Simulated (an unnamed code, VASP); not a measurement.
# Cross-check of PtSe2 between VASP and the unnamed code, part 2 of 2

Aim: how closely do two programs agree when they are given the same cell, functional and k mesh? Of the first pair: The structure shown is the start of the unnamed-code relaxation below; VASP solves that cell, so the two are compared at the walk's first step.

VASP 6.6.1 and the unnamed code.

So far: Set-up; the unnamed code: relaxation, r2SCAN with D3(BJ); VASP: single point, r2SCAN with D3(BJ), start cell, pair 1.

### Step 3. VASP: single point, r2SCAN with D3(BJ), start cell, pair 1 (continued)

Level of this step: r2SCAN with D3(BJ); plane waves and PAW (Se, Pt) (VASP).

Numbers of over 12 decimals in the logs are rounded to 6 here.

From OUTCAR (step 3):

```text
ion  position               nearest neighbor table
   1  0.333  0.667  0.000-   3 2.49   3 2.49   3 2.49
   2  0.667  0.333  0.512-   3 2.49   3 2.49   3 2.49
   3  0.000  0.000  0.256-   1 2.49   2 2.49   2 2.49   1 2.49   2 2.49   1 2.49

  LATTYP: Found a hexagonal cell.
 ALAT       =     3.6800000000
 C/A-ratio  =     1.3804347826

 Subroutine GETGRP returns: Found 12 space group operations
 (whereof  6 operations were pure point group operations)

The static configuration has the point symmetry C_3v.
 The point group associated with its full space group is D_3d.

 Found     50 irreducible k-points:

   k-points           NKPTS =     50   k-points in BZ     NKDIM =     50   number of bands    NBANDS=     17

   dimension x,y,z NGX =    28 NGY =   28 NGZ =   36
   dimension x,y,z NGXF=    56 NGYF=   56 NGZF=   72

   ENCUT  =  440.0 eV  32.34 Ry    5.69 a.u.   6.29  6.29  8.69*2*pi/ulx,y,z

   NELECT =      22.0000    total number of electrons

 k-points in reciprocal lattice and weights: Automatic mesh
   0.00000000  0.00000000  0.00000000       0.003
   0.12500000 -0.00000000  0.00000000       0.016
   0.25000000 -0.00000000  0.00000000       0.016
   0.37500000 -0.00000000  0.00000000       0.016
   0.50000000 -0.00000000  0.00000000       0.008
   0.12500000  0.12500000  0.00000000       0.016
   0.25000000  0.12500000  0.00000000       0.031
   0.37500000  0.12500000  0.00000000       0.031
   0.25000000  0.25000000  0.00000000       0.016
[...]
0.25000000  0.25000000  0.50000000       0.016
   0.37500000  0.25000000  0.50000000       0.016

 average (electrostatic) potential at core
       1 -57.0059       2 -57.0059       3 -74.0601

 E-fermi :   6.7661

 k-point     1 :       0.0000    0.0000    0.0000
  band No.  band energies     occupation
    ...
      6       2.2849      2.00000
      7       2.2849      2.00000
      8       3.6866      2.00000
      9       5.4879      2.00000
     10       5.4879      2.00000
     11       7.0202      0.00000
     12       8.0802      0.00000
     13       8.0802      0.00000
     14      10.6647      0.00000
     15      11.5280      0.00000
    ...

 k-point     2 :       0.1250   -0.0000    0.0000
  band No.  band energies     occupation
    ...
      7       2.1656      2.00000
      8       3.3831      2.00000
      9       4.8893      2.00000
     10       5.3000      2.00000
     11       6.3736      2.00000
     12       8.0755      0.00000
     13       8.1541      0.00000
     14      11.7067      0.00000
     15      12.4170      0.00000
     16      14.0161      0.00000
    ...

 k-point     3 :       0.2500   -0.0000    0.0000
  band No.  band energies     occupation
    ...
      7       2.0118      2.00000
      8       2.8468      2.00000
      9       4.2509      2.00000
     10       4.6752      2.00000
     11       5.1537      2.00000
     12       8.1089      0.00000
     13       8.4866      0.00000
     14      11.8808      0.00000
     15      13.5917      0.00000
     16      14.9108      0.00000
    ...

 Edisp (eV)   -0.68585

  Total       2.04124     2.04124     1.10541     0.00000    -0.00000     0.00000
  in kB      54.89281    54.89279    29.72643     0.00000    -0.00000     0.00000
  external pressure =       46.50 kB  Pullay stress =        0.00 kB

  energy-cutoff  :      440.00
  volume of cell :       59.58
      direct lattice vectors                 reciprocal lattice vectors
     3.680000000  0.000000000  0.000000000     0.271739130  0.156888684  0.000000000
    -1.840000000  3.186973000  0.000000000     0.000000000  0.313777368  0.000000000
     0.000000000  0.000000000  5.080000000     0.000000000  0.000000000  0.196850394

 POSITION                                       TOTAL-FORCE (eV/Angst)
 -----------------------------------------------------------------------------------
     -0.00000      2.12465      0.00000         0.000000     -0.000000     -0.184159
      1.84000      1.06232      2.60000        -0.000000     -0.000000      0.184159
      0.00000      0.00000      1.30000        -0.000000      0.000000      0.000000
 -----------------------------------------------------------------------------------
    total drift:                               -0.000000      0.000000      0.000012

  FREE ENERGIE OF THE ION-ELECTRON SYSTEM (eV)
  ---------------------------------------------------
  free  energy   TOTEN  =       -82.0781230109 eV

  energy  without entropy=      -82.0780570966  energy(sigma->0) =      -82.07809005

 total charge
# of ion       s       p       d       tot
------------------------------------------
    1        1.484   2.299   0.071   3.854
    2        1.484   2.299   0.071   3.854
    3        0.687   0.733   8.017   9.437
--------------------------------------------------
tot          3.655   5.331   8.160  17.146

[... 3 further parts left out ...]
```

The k-mesh is coarse for a metal. The PAW data sets were made with PBE, which is usual practice but a small mismatch for other functionals.

### Step 4. Side by side

Known differences besides the potentials themselves: VASP keeps PBE cores, the unnamed code makes them for the functional; fixed occupations in the unnamed code, narrow Gaussian smearing in VASP; the data sets hold 50 valence electrons in the unnamed code (on its default PAW (the set named soft_2) files) and 22 in VASP; the cutoff is 500 eV in the unnamed code and 440 eV in VASP. Total energies have different zeros and are not compared.

Forces (eV/Å; atoms numbered as in POSCAR):

```csv
atom,"unnamed code x, y, z","VASP x, y, z"
Se1,"0.000, 0.000, -0.155","0.000, 0.000, -0.184"
Se2,"0.000, 0.000, 0.155","0.000, 0.000, 0.184"
Pt3,"0.000, 0.000, 0.000","0.000, 0.000, 0.000"
```

The forces differ by 14 meV/Å r.m.s., which is 16.0 % of the r.m.s. force of 0.087 eV/Å (both taken over all components).

### Step 5. Further runs

Further runs change the set-up of one program: the unnamed code's method, potentials or start, or VASP's data sets, cutoff or form of LDA. The table gives that difference for each run.

```csv
run,r.m.s. force difference (meV/Å)
as above,14
VASP with the data sets Se_sv_GW and Pt and a cutoff of 620 eV,15
```

### Step 6. The unnamed code: relaxation, r2SCAN with D3(BJ)

This run makes the geometry at which the two programs are then compared. The cell compared in this pair holds 63.46 Å³, against 59.58 Å³ for the pair before.

The structure compared here is the end of the unnamed-code relaxation.

This is the run of step 2 again, met here at its other cell.

### Step 7. VASP: single point, r2SCAN with D3(BJ), cell relaxed in part, pair 2

The same cell, functional and mesh now go to VASP, with its own data sets.

INCAR

```
SYSTEM = PtSe2
PREC = Accurate
ENCUT = 550
EDIFF = 1E-06
NELM = 120
ISMEAR = 0
SIGMA = 0.01
LREAL = .FALSE.
ALGO = Normal
METAGGA = R2SCAN
IVDW = 12
VDW_S6 = 1
VDW_S8 = 0.78981345
VDW_A1 = 0.49484001
VDW_A2 = 5.73083694
LASPH = .TRUE.
NBANDS = 17
LORBIT = 11
LWAVE = .FALSE.
LCHARG = .FALSE.
ISIF = 2
GGA_COMPAT = .FALSE.
EFERMI = MIDGAP
LMIXTAU = .TRUE.
KPAR = 2
```

POSCAR

```
PtSe2
1.0
    3.6800000000      0.0000000000      0.0000000000
   -1.8400000000      3.1869734859      0.0000000000
    0.0000000000      0.0000000000      5.4109522100
Se Pt
2 1
Direct
    0.3333333333      0.6666666667      0.0114260161
    0.6666666667      0.3333333333      0.5003850075
    0.0000000000      0.0000000000      0.2559055118
```

KPOINTS

```
Automatic mesh
0
Gamma
8 8 6
0 0 0
```

Potentials, in the order of the species: Se and Pt (PBE family, release 64).

On the command line:

```console
$ mpirun -np 2 vasp_std
```

The log of the run:

```text
[banner, memory and clock lines left out]
running    2 mpi-ranks, on    1 nodes
[...]
[... a notice as in an earlier step ...]

 LDA part: xc-table for (None), standard interpolation
 POSCAR, INCAR and KPOINTS ok, starting setup
[...]
entering main loop
       N       E                     dE             d eps       ncg     rms          rms(c)
DAV:   1     0.437704794721E+02    0.43770E+02   -0.10774E+04  1700   0.123E+03
DAV:   2    -0.824092421104E+02   -0.12618E+03   -0.12296E+03  2108   0.226E+02
DAV:   3    -0.875159574829E+02   -0.51067E+01   -0.50809E+01  2181   0.465E+01
DAV:   4    -0.875506192755E+02   -0.34662E-01   -0.34653E-01  2123   0.409E+00
[...]
DAV:  15    -0.814600521225E+02   -0.31314E-04   -0.13214E-05  1788   0.383E-02    0.376E-03
DAV:  16    -0.814600537107E+02   -0.15882E-05   -0.70995E-07  1311   0.789E-03    0.253E-03
DAV:  17    -0.814600545490E+02   -0.83830E-06   -0.84818E-07  1074   0.887E-03
   1 F= -.82101671E+02 E0= -.82101671E+02  d E =-.663787E-13
```

Parts of OUTCAR (step 7):

```text
 Edisp (eV)   -0.64162

  Total       0.91431     0.91431     0.02611     0.00000     0.00000     0.00000
  in kB      23.08374    23.08374     0.65910     0.00000     0.00000     0.00000
  external pressure =       15.61 kB  Pullay stress =        0.00 kB

 POSITION                                       TOTAL-FORCE (eV/Angst)
 -----------------------------------------------------------------------------------
     -0.00000      2.12465      0.06183        -0.000000      0.000000     -0.014637
      1.84000      1.06232      2.70756         0.000000      0.000000      0.014637
      0.00000      0.00000      1.38469         0.000000      0.000000      0.000000
 -----------------------------------------------------------------------------------
    total drift:                               -0.000000     -0.000000     -0.000000

  FREE ENERGIE OF THE ION-ELECTRON SYSTEM (eV)
  ---------------------------------------------------
  free  energy   TOTEN  =       -82.1016713881 eV

  energy  without entropy=      -82.1016713881  energy(sigma->0) =      -82.10167139

[... 1 part as in an earlier step ...]

[... 2 further parts left out ...]
[key lines of the parts left out:]
E-fermi :   5.8588
```

The run ends at a pressure of 1.56 GPa, with forces up to 0.015 eV/Å.

### Step 8. Comparison

What differs besides the data sets and the points named for the pairs above, as far as they apply: the data sets hold 50 valence electrons in the unnamed code (on its default PAW (the set named soft_2) files) and 22 in VASP; the cutoff is 500 eV in the unnamed code and 550 eV in VASP; the unnamed code's pressure holds a Pulay correction, VASP's none. Total energies have different zeros and are not compared.

The two programs side by side:

```csv
quantity,unnamed code,VASP,difference
pressure (GPa),1.46,1.56,-0.10
gap on the k mesh (eV),0.103,0.092,+0.011
```

The largest component of a force difference here is 15 meV/Å. A gap on the mesh is an upper bound, since the band edges may lie between its points; neither run holds spin-orbit coupling, which can move the band edges of a compound of Pt.

### Step 9. Outcome

```yaml
r_m_s_force_difference_single_point_r2scan_with_d3_bj_start_cell_pair_1: 14 meV/Å
difference_in_gap_on_the_k_mesh_single_point_r2scan_with_d3_bj_cell_relaxed_in_part_pair_2: 0.011 eV
r_m_s_force_difference_single_point_r2scan_with_d3_bj_cell_relaxed_in_part_pair_2: 7 meV/Å
```

What this shows: The r.m.s. force difference is 14 meV/Å (single point, r2SCAN with D3(BJ), start cell, pair 1), beyond the 12 meV/Å picked in this series as the mark of a large difference. The data sets hold unlike numbers of valence electrons (50 in the unnamed code and 22 in VASP), so part of the differences may come from the potentials. For single point, r2SCAN with D3(BJ), start cell, pair 1, no further run moves any of the tabulated differences by more than a quarter of its size. How closely two codes agree says nothing of how well the functional describes the real material.

[Lines on the potential files, build, host, timing and source positions are cut from VASP's logs without a mark.]

[Logs are printed without paths, hosts, clocks, repeated set-up lines and the standing remarks that a program may print on its own settings, such as how far it seeks lower states.]

[Hosts, paths, dates, database ids (printed as entryN), source tags and the programs' standing remarks are cut or masked in the printed files.]

[VASP runs that did not converge can be left out without a line of their own.]
